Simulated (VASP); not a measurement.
Level of theory: PBE GGA, VASP's PBE PAW potentials (set 64) (plane waves; VASP).

VASP input:

**POSCAR**
```
Zn36O35
1
    9.8517776685     0.0000000000     0.0000000000
   -4.9258888341     8.5318886664     0.0000000000
    0.0000000000     0.0000000000    10.5949139258
Zn O
36 35
Direct
  0.2222220000   0.1111110000   0.2502950000
  0.1111110000   0.2222220000   0.0002950000
  0.2222220000   0.1111110000   0.7502950000
  0.1111110000   0.2222220000   0.5002950000
  0.2222220000   0.4444440000   0.2502950000
  0.1111110000   0.5555560000   0.0002950000
  0.2222220000   0.4444440000   0.7502950000
  0.1111110000   0.5555560000   0.5002950000
  0.2222220000   0.7777780000   0.2502950000
  0.1111110000   0.8888890000   0.0002950000
  0.2222220000   0.7777780000   0.7502950000
  0.1111110000   0.8888890000   0.5002950000
  0.5555560000   0.1111110000   0.2502950000
  0.4444440000   0.2222220000   0.0002950000
  0.5555560000   0.1111110000   0.7502950000
  0.4485320000   0.2257210000   0.5032250000
  0.5590220000   0.4474570000   0.2536360000
  0.4444440000   0.5555560000   0.0002950000
  0.5555560000   0.4444440000   0.7502950000
  0.4462580000   0.5612690000   0.4972960000
  0.5555560000   0.7777780000   0.2502950000
  0.4444440000   0.8888890000   0.0002950000
  0.5555560000   0.7777780000   0.7502950000
  0.4444440000   0.8888890000   0.5002950000
  0.8888890000   0.1111110000   0.2502950000
  0.7777780000   0.2222220000   0.0002950000
  0.8888890000   0.1111110000   0.7502950000
  0.7777780000   0.2222220000   0.5002950000
  0.8888890000   0.4444440000   0.2502950000
  0.7777780000   0.5555560000   0.0002950000
  0.8888890000   0.4444440000   0.7502950000
  0.7808540000   0.5553920000   0.5009970000
  0.8888890000   0.7777780000   0.2502950000
  0.7777780000   0.8888890000   0.0002950000
  0.8888890000   0.7777780000   0.7502950000
  0.7777780000   0.8888890000   0.5002950000
  0.2222220000   0.1111110000   0.4398600000
  0.1111110000   0.2222220000   0.1898600000
  0.2222220000   0.1111110000   0.9398600000
  0.1111110000   0.2222220000   0.6898600000
  0.2222220000   0.4444440000   0.4398600000
  0.1111110000   0.5555560000   0.1898600000
  0.2222220000   0.4444440000   0.9398600000
  0.1111110000   0.5555560000   0.6898600000
  0.2222220000   0.7777780000   0.4398600000
  0.1111110000   0.8888890000   0.1898600000
  0.2222220000   0.7777780000   0.9398600000
  0.1111110000   0.8888890000   0.6898600000
  0.5555560000   0.1111110000   0.4398600000
  0.4444440000   0.2222220000   0.1898600000
  0.5555560000   0.1111110000   0.9398600000
  0.4444440000   0.2222220000   0.6898600000
  0.4444440000   0.5555560000   0.1898600000
  0.5555560000   0.4444440000   0.9398600000
  0.4444440000   0.5555560000   0.6898600000
  0.5555560000   0.7777780000   0.4398600000
  0.4444440000   0.8888890000   0.1898600000
  0.5555560000   0.7777780000   0.9398600000
  0.4444440000   0.8888890000   0.6898600000
  0.8888890000   0.1111110000   0.4398600000
  0.7777780000   0.2222220000   0.1898600000
  0.8888890000   0.1111110000   0.9398600000
  0.7777780000   0.2222220000   0.6898600000
  0.8888890000   0.4444440000   0.4398600000
  0.7777780000   0.5555560000   0.1898600000
  0.8888890000   0.4444440000   0.9398600000
  0.7777780000   0.5555560000   0.6898600000
  0.8888890000   0.7777780000   0.4398600000
  0.7777780000   0.8888890000   0.1898600000
  0.8888890000   0.7777780000   0.9398600000
  0.7777780000   0.8888890000   0.6898600000
```

**KPOINTS**
```
kpoints
0
G
 1 1 1
```

### INCAR
```
! general
SYSTEM   =  Zn36O35
PREC     =  Normal
ENCUT    =  400
LREAL    =  Auto   ! projection in real space or not
LASPH    =  .TRUE.   ! aspherical one-centre terms
ISYM     =  0
NELECT   =  643.0

! electronic loop
EDIFF    =  1E-5   ! SCF stop (eV)
NELM     =  100
NELMIN   =  4
ALGO     =  Fast   ! Davidson, then RMM-DIIS
LMAXMIX  =  4   ! l cut-off of mixed one-centre charges

! smearing
ISMEAR   =  0
SIGMA    =  0.05

! functional
GGA      =  PE   ! PBE

! spin
ISPIN    =  2   ! spin-polarised
NUPDOWN  =  1

! ions
IBRION   =  2
NSW      =  60   ! most ionic steps
ISIF     =  2   ! forces and stress, cell fixed
EDIFFG   =  -0.03   ! ionic stop

! output
LWAVE    =  .TRUE.
LCHARG   =  .FALSE.
LORBIT   =  10
```

POTCAR, in this order: Zn O (PBE.64 set). Program: vasp_gam. The INCAR's line for the spin-polarised start is left out here.

Output

OSZICAR:
```
...
RMM:   4    -0.309976863851E+03    0.25844E-04   -0.18440E-03  1561   0.108E-01    0.128E-01
RMM:   5    -0.309976794287E+03    0.69564E-04   -0.45807E-04  1543   0.489E-02    0.479E-02
RMM:   6    -0.309976799977E+03   -0.56907E-05   -0.13254E-04  1437   0.207E-02    0.274E-02
RMM:   7    -0.309976796784E+03    0.31936E-05   -0.16291E-05   968   0.728E-03
   4 F= -.30997680E+03 E0= -.30997680E+03  d E =-.295312E-01  mag=     1.0000
       N       E                     dE             d eps       ncg     rms          rms(c)
DAV:   1    -0.309941311235E+03    0.35489E-01   -0.69667E+01  1548   0.148E+01    0.101E+00
RMM:   2    -0.310010219042E+03   -0.68908E-01   -0.72791E-01  1548   0.186E+00    0.737E-01
RMM:   3    -0.310015167543E+03   -0.49485E-02   -0.92479E-02  1548   0.661E-01    0.383E-01
RMM:   4    -0.310014989514E+03    0.17803E-03   -0.11260E-02  1560   0.274E-01    0.313E-01
RMM:   5    -0.310014578997E+03    0.41052E-03   -0.28920E-03  1548   0.123E-01    0.115E-01
RMM:   6    -0.310014635178E+03   -0.56180E-04   -0.83136E-04  1549   0.520E-02    0.681E-02
RMM:   7    -0.310014608386E+03    0.26791E-04   -0.11123E-04  1343   0.198E-02    0.345E-02
RMM:   8    -0.310014601674E+03    0.67118E-05   -0.94991E-05  1387   0.183E-02
   5 F= -.31001460E+03 E0= -.31001460E+03  d E =-.673361E-01  mag=     1.0000
       N       E                     dE             d eps       ncg     rms          rms(c)
DAV:   1    -0.310032047410E+03   -0.17439E-01   -0.12097E+01  1656   0.595E+00    0.367E-01
RMM:   2    -0.310039954105E+03   -0.79067E-02   -0.83546E-02  1548   0.644E-01    0.293E-01
RMM:   3    -0.310040525638E+03   -0.57153E-03   -0.10702E-02  1548   0.223E-01    0.145E-01
RMM:   4    -0.310040511757E+03    0.13881E-04   -0.14998E-03  1553   0.964E-02    0.124E-01
RMM:   5    -0.310040467292E+03    0.44464E-04   -0.39859E-04  1546   0.442E-02    0.378E-02
RMM:   6    -0.310040470508E+03   -0.32158E-05   -0.10126E-04  1386   0.176E-02    0.197E-02
RMM:   7    -0.310040468942E+03    0.15662E-05   -0.15833E-05   971   0.652E-03
   6 F= -.31004047E+03 E0= -.31004047E+03  d E =-.258673E-01  mag=     1.0000
       N       E                     dE             d eps       ncg     rms          rms(c)
DAV:   1    -0.310041786887E+03   -0.13164E-02   -0.26313E+01  1620   0.878E+00    0.540E-01
RMM:   2    -0.310059144766E+03   -0.17358E-01   -0.18416E-01  1548   0.958E-01    0.424E-01
RMM:   3    -0.310060400205E+03   -0.12554E-02   -0.23367E-02  1548   0.329E-01    0.210E-01
RMM:   4    -0.310060372154E+03    0.28051E-04   -0.32378E-03  1554   0.144E-01    0.176E-01
RMM:   5    -0.310060284122E+03    0.88033E-04   -0.84123E-04  1548   0.644E-02    0.528E-02
RMM:   6    -0.310060293778E+03   -0.96563E-05   -0.21327E-04  1512   0.256E-02    0.273E-02
RMM:   7    -0.310060290952E+03    0.28266E-05   -0.35064E-05  1055   0.948E-03
   7 F= -.31006029E+03 E0= -.31006029E+03  d E =-.456893E-01  mag=     1.0000
       N       E                     dE             d eps       ncg     rms          rms(c)
DAV:   1    -0.310059420973E+03    0.87281E-03   -0.34527E+00  1692   0.317E+00    0.191E-01
RMM:   2    -0.310061734160E+03   -0.23132E-02   -0.24564E-02  1548   0.351E-01    0.160E-01
RMM:   3    -0.310061894082E+03   -0.15992E-03   -0.31672E-03  1548   0.122E-01    0.814E-02
RMM:   4    -0.310061887363E+03    0.67183E-05   -0.45222E-04  1539   0.522E-02    0.709E-02
RMM:   5    -0.310061870930E+03    0.16433E-04   -0.12795E-04  1423   0.245E-02    0.221E-02
RMM:   6    -0.310061871089E+03   -0.15945E-06   -0.30941E-05  1053   0.974E-03
   8 F= -.31006187E+03 E0= -.31006187E+03  d E =-.472694E-01  mag=     1.0000
       N       E                     dE             d eps       ncg     rms          rms(c)
DAV:   1    -0.310060628084E+03    0.12428E-02   -0.51647E+00  1620   0.427E+00    0.338E-01
RMM:   2    -0.310068643810E+03   -0.80157E-02   -0.86450E-02  1548   0.605E-01    0.215E-01
RMM:   3    -0.310069134149E+03   -0.49034E-03   -0.10997E-02  1548   0.224E-01    0.116E-01
RMM:   4    -0.310069103220E+03    0.30929E-04   -0.12195E-03  1555   0.844E-02    0.901E-02
RMM:   5    -0.310069046100E+03    0.57121E-04   -0.30128E-04  1525   0.405E-02    0.373E-02
RMM:   6    -0.310069050862E+03   -0.47619E-05   -0.11141E-04  1418   0.186E-02    0.219E-02
RMM:   7    -0.310069047901E+03    0.29609E-05   -0.13163E-05   939   0.725E-03
   9 F= -.31006905E+03 E0= -.31006905E+03  d E =-.717681E-02  mag=     1.0000
       N       E                     dE             d eps       ncg     rms          rms(c)
DAV:   1    -0.310065734952E+03    0.33159E-02   -0.30330E+00  1620   0.327E+00    0.256E-01
RMM:   2    -0.310070503017E+03   -0.47681E-02   -0.51348E-02  1548   0.468E-01    0.164E-01
RMM:   3    -0.310070787476E+03   -0.28446E-03   -0.65393E-03  1548   0.174E-01    0.922E-02
RMM:   4    -0.310070765555E+03    0.21921E-04   -0.74333E-04  1555   0.661E-02    0.707E-02
RMM:   5    -0.310070728571E+03    0.36984E-04   -0.18628E-04  1471   0.316E-02    0.291E-02
RMM:   6    -0.310070731271E+03   -0.26994E-05   -0.68424E-05  1333   0.145E-02
  10 F= -.31007073E+03 E0= -.31007073E+03  d E =-.886018E-02  mag=     1.0000
       N       E                     dE             d eps       ncg     rms          rms(c)
DAV:   1    -0.310070865123E+03   -0.13655E-03   -0.16921E+00  1620   0.247E+00    0.190E-01
RMM:   2    -0.310073360280E+03   -0.24952E-02   -0.26982E-02  1548   0.337E-01    0.116E-01
RMM:   3    -0.310073507832E+03   -0.14755E-03   -0.33415E-03  1548   0.124E-01    0.645E-02
RMM:   4    -0.310073494561E+03    0.13271E-04   -0.36561E-04  1548   0.448E-02    0.456E-02
RMM:   5    -0.310073479350E+03    0.15211E-04   -0.98287E-05  1424   0.227E-02    0.170E-02
RMM:   6    -0.310073481869E+03   -0.25191E-05   -0.31432E-05  1053   0.103E-02
  11 F= -.31007348E+03 E0= -.31007348E+03  d E =-.275060E-02  mag=     1.0000
       N       E                     dE             d eps       ncg     rms          rms(c)
DAV:   1    -0.310065599217E+03    0.78801E-02   -0.53439E+00  1602   0.439E+00    0.336E-01
RMM:   2    -0.310073482183E+03   -0.78830E-02   -0.85259E-02  1548   0.600E-01    0.207E-01
RMM:   3    -0.310073940109E+03   -0.45793E-03   -0.10534E-02  1548   0.220E-01    0.116E-01
RMM:   4    -0.310073891991E+03    0.48118E-04   -0.11539E-03  1555   0.797E-02    0.821E-02
RMM:   5    -0.310073842456E+03    0.49535E-04   -0.31703E-04  1548   0.407E-02    0.301E-02
RMM:   6    -0.310073850758E+03   -0.83020E-05   -0.10110E-04  1407   0.185E-02    0.194E-02
RMM:   7    -0.310073847178E+03    0.35798E-05   -0.23530E-05   998   0.953E-03
  12 F= -.31007385E+03 E0= -.31007385E+03  d E =-.311591E-02  mag=     1.0000
       N       E                     dE             d eps       ncg     rms          rms(c)
DAV:   1    -0.310072740896E+03    0.11099E-02   -0.10925E+00  1620   0.199E+00    0.154E-01
RMM:   2    -0.310074321804E+03   -0.15809E-02   -0.17146E-02  1548   0.269E-01    0.933E-02
RMM:   3    -0.310074415510E+03   -0.93706E-04   -0.21199E-03  1548   0.988E-02    0.503E-02
RMM:   4    -0.310074406980E+03    0.85305E-05   -0.22886E-04  1513   0.354E-02    0.360E-02
RMM:   5    -0.310074397892E+03    0.90873E-05   -0.60920E-05  1321   0.180E-02
  13 F= -.31007440E+03 E0= -.31007440E+03  d E =-.366662E-02  mag=     1.0000
       N       E                     dE             d eps       ncg     rms          rms(c)
DAV:   1    -0.310074098454E+03    0.30853E-03   -0.13559E+00  1647   0.220E+00    0.159E-01
RMM:   2    -0.310075871502E+03   -0.17730E-02   -0.19054E-02  1548   0.287E-01    0.111E-01
RMM:   3    -0.310075968669E+03   -0.97167E-04   -0.22961E-03  1548   0.104E-01    0.584E-02
RMM:   4    -0.310075957400E+03    0.11269E-04   -0.24033E-04  1535   0.371E-02    0.455E-02
RMM:   5    -0.310075946179E+03    0.11221E-04   -0.70220E-05  1367   0.194E-02    0.166E-02
RMM:   6    -0.310075948031E+03   -0.18521E-05   -0.19176E-05   955   0.839E-03
  14 F= -.31007595E+03 E0= -.31007595E+03  d E =-.155014E-02  mag=     1.0000
```

**OUTCAR**
```
------------------------ aborting loop because EDIFF is reached ----------------------------------------
  FORCE on cell =-STRESS in cart. coord.  units (eV):
  Direction    XX          YY          ZZ          XY          YZ          ZX
  --------------------------------------------------------------------------------------
  Total      -15.6072575    -15.8336442    -18.9753631     -0.1942843      0.0209096      0.0097298
  in kB      -28.0788919    -28.4861822    -34.1384237     -0.3495353      0.0376183      0.0175047
  external PRESSURE =     -30.2344993 kB  Pullay stress =       0.0000000 kB
  volume of cell :      890.55
      direct lattice vectors                 reciprocal lattice vectors
     9.851777669  0.000000000  0.000000000     0.101504524  0.058603671  0.000000000
    -4.925888834  8.531888666  0.000000000     0.000000000  0.117207343  0.000000000
     0.000000000  0.000000000 10.594913926     0.000000000  0.000000000  0.094384910
  FREE ENERGIE OF THE ION-ELECTRON SYSTEM (eV)
  ---------------------------------------------------
  free  energy   TOTEN  =      -310.0759480307 eV

  energy  without entropy=     -310.0759480307  energy(sigma->0) =     -310.07594803

 total charge

# of ion       s       p       d       tot
------------------------------------------
    1        0.451   0.454   9.891  10.796
    2        0.452   0.451   9.890  10.793
    3        0.450   0.448   9.888  10.786
    4        0.450   0.453   9.890  10.794
    5        0.451   0.455   9.891  10.797
    6        0.451   0.451   9.889  10.791
    7        0.450   0.448   9.888  10.786
    8        0.451   0.442   9.884  10.778
    9        0.453   0.455   9.891  10.799
   10        0.451   0.450   9.889  10.791
   11        0.452   0.453   9.890  10.796
   12        0.451   0.442   9.884  10.776
   13        0.451   0.455   9.891  10.797
   14        0.451   0.450   9.889  10.790
   15        0.450   0.448   9.888  10.787
   16        0.478   0.406   9.832  10.716
   17        0.472   0.414   9.834  10.720
   18        0.451   0.450   9.889  10.790
   19        0.453   0.462   9.893  10.807
   20        0.478   0.407   9.833  10.718
   21        0.451   0.455   9.891  10.798
   22        0.451   0.451   9.889  10.791
   23        0.450   0.448   9.888  10.786
   24        0.451   0.442   9.884  10.778
   25        0.452   0.455   9.891  10.798
   26        0.452   0.451   9.889  10.792
   27        0.451   0.454   9.891  10.796
   28        0.450   0.454   9.891  10.795
   29        0.451   0.455   9.891  10.798
   30        0.451   0.450   9.889  10.790
   31        0.450   0.448   9.888  10.787
   32        0.478   0.407   9.833  10.719
   33        0.451   0.455   9.891  10.798
   34        0.452   0.451   9.889  10.792
   35        0.450   0.448   9.888  10.786
   36        0.450   0.454   9.891  10.795
   37        1.581   3.441   0.000   5.022
   38        1.578   3.457   0.000   5.035
   39        1.579   3.452   0.000   5.031
   40        1.578   3.458   0.000   5.035
   41        1.581   3.441   0.000   5.022
   42        1.578   3.455   0.000   5.033
   43        1.579   3.452   0.000   5.031
   44        1.578   3.455   0.000   5.033
   45        1.578   3.456   0.000   5.034
   46        1.578   3.454   0.000   5.032
   47        1.578   3.457   0.000   5.035
   48        1.578   3.455   0.000   5.033
   49        1.581   3.442   0.000   5.022
   50        1.579   3.448   0.000   5.027
   51        1.579   3.452   0.000   5.031
   52        1.578   3.450   0.000   5.028
   53        1.579   3.449   0.000   5.027
   54        1.577   3.460   0.000   5.037
   55        1.578   3.450   0.000   5.028
   56        1.581   3.442   0.000   5.022
   57        1.578   3.454   0.000   5.032
   58        1.579   3.452   0.000   5.031
   59        1.578   3.456   0.000   5.034
   60        1.578   3.453   0.000   5.031
   61        1.578   3.457   0.000   5.035
   62        1.578   3.456   0.000   5.034
   63        1.578   3.458   0.000   5.036
   64        1.581   3.442   0.000   5.023
   65        1.579   3.449   0.000   5.028
   66        1.579   3.452   0.000   5.031
   67        1.578   3.450   0.000   5.029
   68        1.581   3.442   0.000   5.022
   69        1.578   3.457   0.000   5.035
   70        1.579   3.452   0.000   5.031
   71        1.578   3.458   0.000   5.035
--------------------------------------------------
tot         71.590 136.889 355.792 564.271

 magnetization (x)

# of ion       s       p       d       tot
------------------------------------------
    1        0.008   0.000  -0.000   0.007
    2        0.009   0.000  -0.001   0.008
    3        0.006   0.000  -0.000   0.006
    4        0.007   0.000  -0.000   0.007
    5        0.008   0.000  -0.000   0.007
    6        0.009   0.000  -0.001   0.008
    7        0.006   0.000  -0.000   0.006
    8        0.002   0.001  -0.000   0.003
    9        0.010   0.000  -0.001   0.010
   10        0.009   0.000  -0.001   0.008
...
```
(Selected blocks of OUTCAR.)

CONTCAR:
```
Zn36O35
   1.00000000000000
     9.8517776685000005    0.0000000000000000    0.0000000000000000
    -4.9258888341000002    8.5318886664000004    0.0000000000000000
     0.0000000000000000    0.0000000000000000   10.5949139258000002
  Zn              O
    36    35
Direct
     0.2222027141073954    0.1113769744529483    0.2506601932527495
     0.1117878013360687    0.2225072939565020    0.9996379829139992
     0.2244164289872256    0.1122751280994060    0.7494596773283274
     0.1115585001921005    0.2226814113252795    0.5012286176081648
     0.2221347980762186    0.4443813524798128    0.2505392264652344
     0.1110493200877729    0.5554017961785350    0.9996647829038804
     0.2242845197510780    0.4455503266407876    0.7495196592595892
     0.1110958370522163    0.5554800587735861    0.5003314832048149
     0.2223635692041047    0.7778238374374649    0.2505682782696800
     0.1111083678348830    0.8891975730482669    0.9998871491188192
     0.2223101977316101    0.7778599213948503    0.7504393717449916
     0.1111702110356859    0.8893914482281648    0.5003897519014658
     0.5560870390630988    0.1113854564770206    0.2506628682194643
     0.4454310974549009    0.2240052318738655    0.0038021631376082
     0.5546955641167304    0.1122236832863212    0.7493885798703537
     0.4536666161642947    0.2402002349270511    0.4941529834901354
     0.5556053612632446    0.4446315399560132    0.2692380603714503
     0.4454850725601353    0.5548688575467983    0.0037818387919475
     0.5557988207485579    0.4446747521029642    0.7516500033528480
     0.4532042530954645    0.5471867939779038    0.4944188114557331
     0.5560353634828917    0.7781464434656631    0.2506591087055889
     0.4446732160632661    0.8891167748824982    0.9997437919319314
     0.5547051647486269    0.7761463810849194    0.7493844712228713
     0.4451696284734918    0.8894411066384675    0.5003464080886165
     0.8891232415846155    0.1111352716308175    0.2498502239454375
     0.7775529556413281    0.2224796495873934    0.9998017027496623
     0.8890205371632388    0.1111646420594924    0.7507668731295059
     0.7779982683901508    0.2225419962239733    0.5012712377429560
     0.8889061477356834    0.4442505007265917    0.2506718282173931
     0.7762611926772587    0.5548278779005752    0.0039349390985350
     0.8880414999225674    0.4453665992901134    0.7495592882944975
     0.7611799407350660    0.5473226692359057    0.4944714019894096
     0.8887546571861273    0.7780152896464830    0.2506727273587892
     0.7775849209953137    0.8883923561221103    0.9996675040977854
     0.8881195094100698    0.7760255885802684    0.7494852108769690
     0.7777740678040689    0.8888028079486858    0.5011667986313602
     0.2271066763334202    0.1147719562334793    0.4405611233441284
     0.1115327273647559    0.2225164077113636    0.1895617612150844
     0.2244512773049570    0.1121442576342794    0.9393484856986440
     0.1116763561547912    0.2225835188696071    0.6899656396536374
     0.2268585431123818    0.4460382268346988    0.4403960844977418
     0.1109581618487963    0.5553008564831124    0.1899412583381385
     0.2244179984298756    0.4456764535572245    0.9394015359848403
     0.1109720705775196    0.5552349409146216    0.6893314417285062
     0.2224797463640885    0.7780747725180814    0.4397767989925589
     0.1109903622927544    0.8891943774625246    0.1901877697227033
     0.2222264525970783    0.7778516332712466    0.9396129702663076
     0.1110468307743139    0.8892800543204378    0.6893325659564313
     0.5547778535724723    0.1146501473341462    0.4405580250822238
     0.4472909241405900    0.2275668376260645    0.1944381863001819
     0.5545478731966522    0.1120959192436631    0.9393166363981749
     0.4460883607386211    0.2252801474373294    0.6837484354384387
     0.4471100549069009    0.5533350508526254    0.1944373114924773
     0.5557619986840587    0.4446137792689027    0.9395165038377091
     0.4459856612447526    0.5543996670814881    0.6836478659377785
     0.5544900637072390    0.7736702015098540    0.4404339824876525
     0.4449868212219383    0.8893137972913105    0.1900159411376457
     0.5544520148618975    0.7758452238832204    0.9393047999492427
     0.4449156534583275    0.8892855179348592    0.6892706782719552
     0.8891868711256248    0.1112135500266198    0.4397445680868122
     0.7778940412238470    0.2224317478368769    0.1896915660436480
     0.8890235570036087    0.1111730205712922    0.9398906526066629
     0.7777211998912723    0.2224717483159328    0.6899210844088370
     0.8859702090317400    0.4457372410220933    0.4404727055643691
     0.7728968627063617    0.5531154059586434    0.1944983668092802
     0.8880543200450657    0.4455621583163864    0.9394052902428900
     0.7752297088302555    0.5542521343770328    0.6837757555803755
     0.8858409927185746    0.7735349881407155    0.4405332674227824
     0.7778141655427607    0.8887430873097596    0.1895782007386749
     0.8881044389200955    0.7758110115558192    0.9393652981956777
     0.7776707481960571    0.8885675341071864    0.6898364438253660
```

At this cut-off the stress carries a Pulay error, which pulls relaxed volumes low. The cell is charged, with a uniform compensating background. The supercell is sampled at Γ alone, which is coarse: total energies, pressure and levels can be off, energies of defects by several tenths of an eV. The run has a spin-polarised start.

The cell is a supercell of wurtzite ZnO with one oxygen vacancy (vac_O2), charge -1. The extra electron isn't bound at the vacancy: its spin is spread over the whole cell, with no site moment above 0.02 μB, as for an electron in the conduction band.
